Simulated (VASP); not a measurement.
Calculation: PBEsol GGA, VASP's PBE PAW potentials (set 64) (plane waves; VASP).

Input for VASP

**KPOINTS**
```
Automatic mesh
0
Gamma
7 7 7
0 0 0
```

POSCAR:
```
CdTe
1.0
  0.0000000000   3.1467831400   3.1467831400
  3.1467831400   0.0000000000   3.1467831400
  3.1467831400   3.1467831400   0.0000000000
Cd Te
1 1
Direct
  0.0000000000   0.0000000000   0.0000000000
  0.2500000000   0.2500000000   0.2500000000
```

### INCAR
```
SYSTEM  =  CdTe
PREC  =  Accurate; ENCUT  =  500; LREAL  =  F
LASPH  =  T
EDIFF  =  1E-6; NELM  =  100; ALGO  =  Normal
LMAXMIX  =  4
ISMEAR  =  0; SIGMA  =  0.05
GGA  =  PS
IBRION  =  2; NSW  =  40; ISIF  =  3
EDIFFG  =  -0.02; PSTRESS  =  100
LWAVE  =  F; LCHARG  =  F
```

POTCAR, in this order: Cd Te (PBE.64 set). Program: vasp_std.

Energy and stress use the plane-wave basis of the starting cell. Unless said otherwise, spin-orbit coupling is left out, though it shifts the bands of the heavy elements here.

Q: What does the run give for the energy per atom (σ→0), volume per atom, band gap (on the k-mesh)?

A: 
- energy per atom (σ→0) = -2.608 eV/atom
- band gap (on the k-mesh) = 1.13 eV
- volume per atom = 29.15 Å³/atom

OSZICAR:
```
...
DAV:   4    -0.521654604496E+01    0.21572E-01   -0.33749E-02   540   0.132E+00    0.531E-01
DAV:   5    -0.521573580878E+01    0.81024E-03   -0.17225E-03   563   0.523E-01    0.344E-01
DAV:   6    -0.521560511442E+01    0.13069E-03   -0.32700E-04   568   0.182E-01    0.196E-01
DAV:   7    -0.521556424241E+01    0.40872E-04   -0.22999E-04   560   0.200E-01    0.244E-02
DAV:   8    -0.521557115098E+01   -0.69086E-05   -0.40963E-05   585   0.676E-02    0.262E-02
DAV:   9    -0.521557349437E+01   -0.23434E-05   -0.73315E-06   555   0.325E-02    0.118E-02
DAV:  10    -0.521557287684E+01    0.61753E-06   -0.21180E-06   345   0.242E-02
   3 F= -.15773481E+01 E0= -.15773481E+01  d E =-.679018E-01
```

The compound is CdTe in the zinc blende structure. This run relaxes it under an external pressure of 10 GPa, where real CdTe has already left zinc blende for denser phases, so the compressed cell is hypothetical. Symmetry was kept, so distortions that lower it aren't found.
